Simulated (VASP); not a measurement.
# ZrGeS (P4/nmm) in VASP: single point with r2SCAN

Aim: the single point of ZrGeS with r2SCAN.

Program: VASP 6.6.1. These are calculated values, not measurements. Logs are shortened: lines on timing, memory, paths and dates and some standing lists are left out, and cuts for length are marked.

### 1 The cell of the first run

Symmetry: P4/nmm, No. 129, tetragonal system. Conventional cell: a = 3.580 Å, b = 3.580 Å, c = 7.874 Å, α = 90.00°, β = 90.00°, γ = 90.00°. Within 3.3 Å of Ge (site symmetry -4m2) lie 4 Ge at 2.53 Å and 4 Zr at 2.81 Å. Zr (site symmetry 4mm) has 5 S at 2.67 to 2.69 Å and 4 Ge at 2.81 Å and 4 Zr at 3.58 Å within 3.6 Å. Within 3.6 Å of S (site symmetry 4mm) lie 5 Zr at 2.67 to 2.69 Å and 8 S at 3.13 to 3.58 Å and 4 Ge at 3.51 Å.

### 2 Single point, r2SCAN

POSCAR reads:

```
ZrGeS
1.0
    3.5800800000      0.0000000000      0.0000000000
    0.0000000000      3.5800800000      0.0000000000
    0.0000000000      0.0000000000      7.8741920000
Ge Zr S
2 2 2
Direct
    0.0000000000      0.0000000000      0.0000000000
    0.5000000000      0.5000000000      0.0000000000
    0.0000000000      0.5000000000      0.2750000000
    0.5000000000      0.0000000000      0.7250000000
    0.0000000000      0.5000000000      0.6170000000
    0.5000000000      0.0000000000      0.3830000000
```

INCAR.step1 reads:

```
ALGO     = Normal         # electronic algorithm
EDIFF    = 1E-4           # SCF threshold, eV
ENCUT    = 520            # plane-wave cutoff, eV
GGA      = PE             # functional
ISMEAR   = -1             # smearing method
LASPH    = T              # aspherical terms in the spheres
LCHARG   = F              # write CHGCAR
LREAL    = F              # projectors in reciprocal space
LWAVE    = T              # write WAVECAR
NBANDS   = 41             # bands
NELM     = 100            # most SCF steps
PREC     = Accurate       # precision mode
SIGMA    = 0.1            # smearing width, eV
```

INCAR.step2 reads:

```
ALGO     = Normal         # electronic algorithm
EDIFF    = 1E-7           # SCF threshold, eV
ENCUT    = 520            # plane-wave cutoff, eV
ISIF     = 2              # what is computed and relaxed
ISMEAR   = -1             # smearing method
ISTART   = 1            
LASPH    = T              # aspherical terms in the spheres
LCHARG   = F              # write CHGCAR
LMIXTAU  = T            
LREAL    = F              # projectors in reciprocal space
LWAVE    = F              # write WAVECAR
METAGGA  = R2SCAN         # meta-GGA
NBANDS   = 41             # bands
NELM     = 100            # most SCF steps
PREC     = Accurate       # precision mode
SIGMA    = 0.1            # smearing width, eV
```

KPOINTS reads:

```
k-points
0
Gamma
  9 9 5
```

Potentials or basis: VASP PAW PBE potentials, release 64 (Ge_d, Zr_sv, S).

The run is started by

```console
cat potpaw_PBE.64/Ge_d/POTCAR potpaw_PBE.64/Zr_sv/POTCAR potpaw_PBE.64/S/POTCAR > POTCAR
cp INCAR.step1 INCAR
mpirun -np 1 vasp_std > vasp.out
cp INCAR.step2 INCAR
mpirun -np 1 vasp_std > vasp.out
```

OUTCAR:

```text
EDIFF = 1E-7
   ENCUT = 520
   ISIF = 2
   ISMEAR = -1
   ISTART = 1
   LASPH = T
   LREAL = F
   METAGGA = R2SCAN
   NELM = 100
   PREC = Accurate

 ion  position               nearest neighbor table
   1  0.000  0.000  0.000-   2 2.53   2 2.53   2 2.53   2 2.53   3 2.81   4 2.81   4 2.81   3 2.81

   2  0.500  0.500  0.000-   1 2.53   1 2.53   1 2.53   1 2.53   4 2.81   4 2.81   3 2.81   3 2.81

   3  0.000  0.500  0.275-   6 2.67   6 2.67   6 2.67   6 2.67   5 2.69   1 2.81   2 2.81   2 2.81
                             1 2.81
   4  0.500  0.000  0.725-   5 2.67   5 2.67   5 2.67   5 2.67   6 2.69   1 2.81   1 2.81   2 2.81
                             2 2.81
   5  0.000  0.500  0.617-   4 2.67   4 2.67   4 2.67   4 2.67   3 2.69
   6  0.500  0.000  0.383-   3 2.67   3 2.67   3 2.67   3 2.67   4 2.69

  LATTYP: Found a simple tetragonal cell.
 ALAT       =     3.5800800000
 C/A-ratio  =     2.1994458224

  Lattice vectors:

 A1 = (   3.5800800000,   0.0000000000,   0.0000000000)
 A2 = (   0.0000000000,   3.5800800000,   0.0000000000)
 A3 = (   0.0000000000,   0.0000000000,   7.8741920000)

Analysis of symmetry for initial positions (statically):
=====================================================================
 Subroutine PRICEL returns:
 Original cell was already a primitive cell.

 Routine SETGRP: Setting up the symmetry group for a
 simple tetragonal supercell.

 Subroutine GETGRP returns: Found 16 space group operations
 (whereof  8 operations were pure point group operations)
 out of a pool of 16 trial point group operations.

The static configuration has the point symmetry D_2d.
 The point group associated with its full space group is D_4h.

Analysis of symmetry for dynamics (positions and initial velocities):
=====================================================================
 Subroutine PRICEL returns:
 Original cell was already a primitive cell.

 Routine SETGRP: Setting up the symmetry group for a
 simple tetragonal supercell.

 Subroutine GETGRP returns: Found 16 space group operations
 (whereof  8 operations were pure point group operations)
 out of a pool of 16 trial point group operations.

The dynamic configuration has the point symmetry D_2d.
 The point group associated with its full space group is D_4h.

 Subroutine INISYM returns: Found 16 space group operations
 (whereof  8 operations are pure point group operations),
 and found     1 'primitive' translations

----------------------------------------------------------------------------------------

                                     Primitive cell

  volume of cell :     100.9233

  direct lattice vectors                    reciprocal lattice vectors
     3.580080000  0.000000000  0.000000000     0.279323367  0.000000000  0.000000000
     0.000000000  3.580080000  0.000000000     0.000000000  0.279323367  0.000000000
     0.000000000  0.000000000  7.874192000     0.000000000  0.000000000  0.126997157

  length of vectors
     3.580080000  3.580080000  7.874192000     0.279323367  0.279323367  0.126997157

  position of ions in fractional coordinates (direct lattice)
     0.000000000  0.000000000  0.000000000
     0.500000000  0.500000000  0.000000000
     0.000000000  0.500000000  0.275000000
     0.500000000  0.000000000  0.725000000
     0.000000000  0.500000000  0.617000000
     0.500000000  0.000000000  0.383000000

  ion indices of the primitive-cell ions
   primitive index   ion index
                 1           1
                 2           2
                 3           3
                 4           4
                 5           5
                 6           6

----------------------------------------------------------------------------------------

 KPOINTS: k-points

Automatic generation of k-mesh.
 Grid dimensions read from file:
 generate k-points for:    9    9    5

 Generating k-lattice:

  Cartesian coordinates                     Fractional coordinates (reciprocal lattice)
     0.031035930  0.000000000  0.000000000     0.111111111  0.000000000  0.000000000
     0.000000000  0.031035930  0.000000000     0.000000000  0.111111111  0.000000000
     0.000000000  0.000000000  0.025399431     0.000000000  0.000000000  0.200000000

  Length of vectors
     0.031035930  0.031035930  0.025399431

  Shift w.r.t. Gamma in fractional coordinates (k-lattice)
     0.000000000  0.000000000  0.000000000

 Subroutine IBZKPT returns following result:
 ===========================================

 Found     45 irreducible k-points:

 Following reciprocal coordinates:
            Coordinates               Weight
  0.000000  0.000000  0.000000      1.000000
  0.111111  0.000000  0.000000      4.000000
  0.222222  0.000000  0.000000      4.000000
  0.333333  0.000000  0.000000      4.000000
  0.444444  0.000000  0.000000      4.000000
  0.111111  0.111111  0.000000      4.000000
[... 16 lines left out ...]
  0.333333  0.111111  0.200000     16.000000
  0.444444  0.111111  0.200000     16.000000
 [... further k-points ...]
   k-points           NKPTS =     45   k-points in BZ     NKDIM =     45   number of bands    NBANDS=     41
   number of dos      NEDOS =    301   number of ions     NIONS =      6
   total plane-waves  NPLWV =  47040
   dimension x,y,z NGX =    28 NGY =   28 NGZ =   60
   dimension x,y,z NGXF=    56 NGYF=   56 NGZF=  120
   ions per type =               2   2   2
   NGX,Y,Z   is equivalent  to a cutoff of  13.00, 13.00, 12.67 a.u.
   NGXF,Y,Z  is equivalent  to a cutoff of  26.00, 26.00, 25.34 a.u.
 SYSTEM =  unknown system
   PREC   = accura    normal or accurate (medium, high low for compatibility)
   ISTART =      1    job   : 0-new  1-cont  2-samecut
   ICHARG =      0    charge: 1-file 2-atom 10-const
   ISPIN  =      1    spin polarized calculation?
   LNONCOLLINEAR =      F non collinear calculations
   LSORBIT =      F    spin-orbit coupling
   LASPH  =      T    aspherical Exc in radial PAW
   ENCUT  =  520.0 eV  38.22 Ry    6.18 a.u.   6.66  6.66 14.64*2*pi/ulx,y,z
   NELM   =    100;   NELMIN=  2; NELMDL=  0     # of ELM steps
   EDIFF  = 0.1E-06   stopping-criterion for ELM
   LREAL  =      F    real-space projection
   EDIFFG = 0.1E-05   stopping-criterion for IOM
   NSW    =      0    number of steps for IOM
   IBRION =     -1    ionic relax: 0-MD 1-quasi-New 2-CG
   NFREE  =      0    steps in history (QN), initial steepest desc. (CG)
   ISIF   =      2    stress and relaxation
   ISYM   =      2    0-nonsym 1-usesym 2-fastsym
   POTIM  = 0.5000    time-step for ionic-motion
   TEBEG  =    0.0;   TEEND  =   0.0 temperature during run
   PSTRESS=    0.0 pullay stress
   NELECT =      64.0000    total number of electrons
   NUPDOWN=      -1.0000    fix difference up-down
   EMIN   =  10.00;   EMAX   =-10.00  energy-range for DOS
   EFERMI =   0.00;   METHOD = LEGACY
   ISMEAR =    -1;   SIGMA  =   0.10  broadening in eV -4-tet -1-fermi 0-gaus
   EFERMI_NEDOS =   21; number of points for ismear=-14 and -15
   IALGO  =     38    algorithm
   IMIX   =      4    mixing-type and parameters
     AMIX     =   0.40;   BMIX     =  1.00
     AMIX_MAG =   1.60;   BMIX_MAG =  1.00
  volume/ion in A,a.u.               =      16.82       113.51
  Fermi-wavevector in a.u.,A,eV,Ry     =   1.406493  2.657887 26.915363  1.978223
  Thomas-Fermi vector in A             =   2.528848
   LORBIT       =      0    0 simple, 1 ext, 2 COOP (PROOUT), +10 PAW based schemes
   METAGGA = R2SCAN    functional components
   LHFCALC =     F    Hartree Fock is set to
   AEXX    =    0.0000 exact exchange contribution
   IVDW    =     0    specifies the selected vdW correction
   LEPSILON=     F    determine dielectric tensor
   LRPA    =     F    only Hartree local field effects (RPA)
 non-spin polarized calculation
  energy-cutoff  :      520.00
  volume of cell :      100.92
 maximum number of plane-waves:      2738
 NGX is ok and might be reduce to    28
   NGX = 13   NGY = 13   NGZ = 29

 number of electron      63.9999993 magnetization

 Free energy of the ion-electron system (eV)
  ---------------------------------------------------
  ext. energy  EPLUGINS =         0.00000000
  ---------------------------------------------------
  free energy    TOTEN  =       -96.99015918 eV

  energy without entropy =      -96.96405659  energy(sigma->0) =      -96.97710788

 E-fermi :  10.0798     XC(G=0): -12.5638

 val. band max:       10.0715282023   @ k =   0.4444   0.0000   0.4000
 cond. band min:      10.1316759062   @ k =   0.2222   0.1111   0.4000
 fundamental gap:      0.0601477038
 Fermi energy:        10.0797737554

 k-point     1 :       0.0000    0.0000    0.0000
  band No.  band energies     occupation
      1     -41.3953      2.00000
      2     -41.3926      2.00000
      3     -18.8546      2.00000
      4     -18.7767      2.00000
      5     -18.7011      2.00000
      6     -18.7011      2.00000
[... 33 lines left out ...]
     40      14.0884      0.00000
     41      14.0884      0.00000

 k-point     2 :       0.1111    0.0000    0.0000
  band No.  band energies     occupation
      1     -41.3936      2.00000
      2     -41.3910      2.00000
      3     -18.8496      2.00000
      4     -18.7757      2.00000
      5     -18.7298      2.00000
      6     -18.7253      2.00000
[... 33 lines left out ...]
     40      13.6218      0.00000
     41      14.1892      0.00000

 k-point     3 :       0.2222    0.0000    0.0000
  band No.  band energies     occupation
      1     -41.3892      2.00000
      2     -41.3871      2.00000
      3     -18.8405      2.00000
      4     -18.8028      2.00000
      5     -18.7918      2.00000
      6     -18.7726      2.00000
[... 33 lines left out ...]
     40      13.6600      0.00000
     41      14.2900      0.00000

 k-point     4 :       0.3333    0.0000    0.0000
  band No.  band energies     occupation
      1     -41.3841      2.00000
      2     -41.3827      2.00000
      3     -18.8870      2.00000
      4     -18.8834      2.00000
      5     -18.8066      2.00000
      6     -18.7729      2.00000
[... 825 lines left out ...]
     40      13.6110      0.00000
     41      14.2068      0.00000

 k-point    23 :       0.3333    0.1111    0.2000
  band No.  band energies     occupation
      1     -41.3824      2.00000
      2     -41.3813      2.00000
      3     -18.8814      2.00000
      4     -18.8788      2.00000
      5     -18.8002      2.00000
      6     -18.7729      2.00000
[... 33 lines left out ...]
     40      13.6983      0.00000
     41      14.4594      0.00000

 k-point    24 :       0.4444    0.1111    0.2000
  band No.  band energies     occupation
      1     -41.3790      2.00000
      2     -41.3786      2.00000
      3     -18.9305      2.00000
      4     -18.9299      2.00000
      5     -18.7863      2.00000
      6     -18.7763      2.00000
[... 33 lines left out ...]
     40      13.7905      0.00000
     41      14.3331      0.00000

 [... further k-points ...]

------------------------ aborting loop because EDIFF is reached ----------------------------------------

  FORCE on cell =-STRESS in cart. coord.  units (eV):
  Direction    XX          YY          ZZ          XY          YZ          ZX
  --------------------------------------------------------------------------------------
  -------------------------------------------------------------------------------------
  Total        4.6975988      4.6975988      6.2308138      0.0000000      0.0000000     -0.0000000
  in kB       74.5753061     74.5753061     98.9153952      0.0000000      0.0000000     -0.0000000
  external PRESSURE =      82.6886691 kB  Pullay stress =       0.0000000 kB

 VOLUME and BASIS-vectors are now :
 -----------------------------------------------------------------------------
  energy-cutoff  :      520.00
  volume of cell :      100.92
      direct lattice vectors                 reciprocal lattice vectors
     3.580080000  0.000000000  0.000000000     0.279323367  0.000000000  0.000000000
     0.000000000  3.580080000  0.000000000     0.000000000  0.279323367  0.000000000
     0.000000000  0.000000000  7.874192000     0.000000000  0.000000000  0.126997157

 POSITION                                       TOTAL-FORCE (eV/Angst)
 -----------------------------------------------------------------------------------
      0.00000      0.00000      0.00000         0.000000      0.000000      0.000000
      1.79004      1.79004      0.00000         0.000000     -0.000000      0.000000
      0.00000      1.79004      2.16540         0.000000     -0.000000      0.219552
      1.79004      0.00000      5.70879        -0.000000     -0.000000     -0.219552
      0.00000      1.79004      4.85838         0.000000     -0.000000      0.397191
      1.79004      0.00000      3.01582         0.000000      0.000000     -0.397191
 -----------------------------------------------------------------------------------
    total drift:                                0.000000      0.000000     -0.000000

  FREE ENERGIE OF THE ION-ELECTRON SYSTEM (eV)
  ---------------------------------------------------
  free  energy   TOTEN  =       -96.9901591798 eV

  energy  without entropy=      -96.9640565901  energy(sigma->0) =      -96.97710788
```

Wall time 6.7 min (1 thread of Intel Xeon Platinum 8488C (Sapphire Rapids), shared host); peak memory 0.32 GiB.

What came out:

- Free energy: -96.9902 eV
- Pressure: 8.3 GPa
- Largest force: 0.397 eV/Å
- Band gap on the k mesh: zero (bands 32 and 33 overlap by 0.08 eV)

Forces on the atoms (eV/Å):
```
Ge   0.000  0.000  0.000
Ge   0.000  0.000  0.000
Zr   0.000  0.000  0.220
Zr   0.000  0.000 -0.220
S    0.000  0.000  0.397
S    0.000  0.000 -0.397
```

Caveat: the cell stands under pressure; the PAW data sets were made with another functional, which shifts forces and pressure a little.
